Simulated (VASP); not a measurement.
Data:

```
CELL_PARAMETERS angstrom
      1.66077    -2.87653     0.00000
      1.66077     2.87653     0.00000
      0.00000     0.00000    13.61744
ATOMIC_POSITIONS crystal
  Mo 0.33333 0.66667 0.25000
  Mo 0.66667 0.33333 0.75000
  Se 0.33333 0.66667 0.87160
  Se 0.66667 0.33333 0.37160
  Se 0.66667 0.33333 0.12840
  Se 0.33333 0.66667 0.62840
```

All values below come from r2SCAN meta-GGA, VASP's PBE PAW potentials (set 64) (plane waves; VASP 6.6.1). Run with 520 eV cut-off, 9×9×2 Γ-centred mesh, tetrahedra with Blöchl corrections, potentials Mo_sv Se.

The path is coarsely sampled, so an indirect gap can come out somewhat too large.

Q: Give the energies of bands 17 to 30 at the high-symmetry points, in eV from the valence-band maximum.

A: 
```json
[
 {"band": "17", "Γ": "-2.62", "M": "-4.51", "K": "-4.47", "A": "-2.62", "L": "-4.28", "H": "-4.39"},
 {"band": "18", "Γ": "-2.62", "M": "-4.09", "K": "-4.32", "A": "-2.62", "L": "-4.28", "H": "-4.39"},
 {"band": "19", "Γ": "-2.62", "M": "-3.28", "K": "-3.87", "A": "-2.24", "L": "-3.26", "H": "-3.97"},
 {"band": "20", "Γ": "-1.61", "M": "-3.23", "K": "-3.87", "A": "-2.24", "L": "-3.26", "H": "-3.97"},
 {"band": "21", "Γ": "-1.61", "M": "-2.34", "K": "-3.42", "A": "-1.59", "L": "-2.29", "H": "-3.26"},
 {"band": "22", "Γ": "-1.58", "M": "-2.21", "K": "-3.42", "A": "-1.59", "L": "-2.29", "H": "-3.26"},
 {"band": "23", "Γ": "-1.58", "M": "-1.19", "K": "-2.46", "A": "-1.59", "L": "-1.12", "H": "-2.53"},
 {"band": "24", "Γ": "-1.17", "M": "-1.06", "K": "-2.46", "A": "-1.59", "L": "-1.12", "H": "-2.53"},
 {"band": "25", "Γ": "-0.83", "M": "-1.04", "K": "-0.36", "A": "-0.21", "L": "-1.01", "H": "-0.31"},
 {"band": "26", "Γ": "0.00", "M": "-0.99", "K": "-0.25", "A": "-0.21", "L": "-1.01", "H": "-0.31"},
 {"band": "27", "Γ": "2.66", "M": "1.67", "K": "1.22", "A": "2.67", "L": "1.68", "H": "1.22"},
 {"band": "28", "Γ": "2.66", "M": "1.70", "K": "1.22", "A": "2.67", "L": "1.68", "H": "1.22"},
 {"band": "29", "Γ": "2.69", "M": "2.02", "K": "2.17", "A": "2.67", "L": "2.13", "H": "2.49"},
 {"band": "30", "Γ": "2.69", "M": "2.22", "K": "2.86", "A": "2.68", "L": "2.13", "H": "2.49"}
]
```

The gap is indirect, 1.21 eV, from the valence maximum at Γ to the conduction minimum at K-Γ at 0.40.

The compound is MoSe2 in the 2H layered structure. It was relaxed first, which changed the volume by +7 %.
